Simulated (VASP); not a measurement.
OSZICAR of a VASP run on TlBr (CsCl type):

File OSZICAR:
```
       N       E                     dE             d eps       ncg     rms          rms(c)
DAV:   1     0.933631460463E+02    0.93363E+02   -0.98314E+03   600   0.123E+03
DAV:   2    -0.174051495809E+01   -0.95104E+02   -0.92461E+02   662   0.242E+02
DAV:   3    -0.585821471508E+01   -0.41177E+01   -0.41075E+01   626   0.437E+01
DAV:   4    -0.588363241739E+01   -0.25418E-01   -0.25414E-01   662   0.410E+00
DAV:   5    -0.588383129685E+01   -0.19888E-03   -0.19888E-03   638   0.375E-01    0.259E+00
DAV:   6    -0.562022329324E+01    0.26361E+00   -0.47720E-01   628   0.423E+00    0.152E+00
DAV:   7    -0.559425601022E+01    0.25967E-01   -0.14752E-01   572   0.204E+00    0.892E-01
DAV:   8    -0.559480479336E+01   -0.54878E-03   -0.17370E-02   620   0.975E-01    0.134E-01
DAV:   9    -0.559458694505E+01    0.21785E-03   -0.13046E-03   646   0.220E-01    0.731E-02
DAV:  10    -0.559471768089E+01   -0.13074E-03   -0.33446E-04   572   0.103E-01    0.220E-02
DAV:  11    -0.559471462283E+01    0.30581E-05   -0.24985E-05   650   0.386E-02    0.561E-03
DAV:  12    -0.559471515096E+01   -0.52813E-06   -0.16532E-06   532   0.931E-03
   1 F= -.55947152E+01 E0= -.55947152E+01  d E =-.559472E+01
       N       E                     dE             d eps       ncg     rms          rms(c)
DAV:   1    -0.569834446326E+01   -0.10363E+00   -0.19228E+00   560   0.117E+01    0.181E+00
DAV:   2    -0.561300671093E+01    0.85338E-01   -0.16688E-01   560   0.319E+00    0.585E-01
DAV:   3    -0.559999029082E+01    0.13016E-01   -0.47619E-02   560   0.174E+00    0.426E-01
DAV:   4    -0.559966671678E+01    0.32357E-03   -0.10265E-03   566   0.244E-01    0.514E-02
DAV:   5    -0.559963477113E+01    0.31946E-04   -0.29756E-04   590   0.133E-01    0.177E-02
DAV:   6    -0.559963062542E+01    0.41457E-05   -0.17448E-05   572   0.350E-02    0.648E-03
DAV:   7    -0.559963061349E+01    0.11924E-07   -0.79723E-07   322   0.752E-03
   2 F= -.55996306E+01 E0= -.55996306E+01  d E =-.491546E-02
       N       E                     dE             d eps       ncg     rms          rms(c)
DAV:   1    -0.561901478421E+01   -0.19384E-01   -0.36417E-01   560   0.506E+00    0.779E-01
DAV:   2    -0.560276477169E+01    0.16250E-01   -0.32361E-02   560   0.140E+00    0.252E-01
DAV:   3    -0.560033205631E+01    0.24327E-02   -0.90152E-03   560   0.754E-01    0.179E-01
DAV:   4    -0.560026480247E+01    0.67254E-04   -0.20487E-04   566   0.107E-01    0.185E-02
DAV:   5    -0.560025890788E+01    0.58946E-05   -0.54825E-05   590   0.564E-02    0.822E-03
DAV:   6    -0.560025841959E+01    0.48829E-06   -0.31448E-06   542   0.147E-02
   3 F= -.56002584E+01 E0= -.56002584E+01  d E =-.554327E-02
```

Which electronic solver shows in the log?

It is blocked Davidson (ALGO = Normal, or the opening steps of other solvers). The INCAR had ALGO = Normal.

Can the final energy be trusted as converged?

The calculation finished and met its thresholds. It stopped with EDIFF = 1E-6, NELM = 100, NSW = 60 and EDIFFG = -0.01 after 3 ionic steps (PW91 GGA, plane waves, VASP's PBE PAW potentials (set 64)). Energy and stress use the plane-wave basis of the starting cell.

The compound is TlBr in the CsCl type structure. This run relaxes it. Symmetry was kept, so distortions that lower it aren't found.
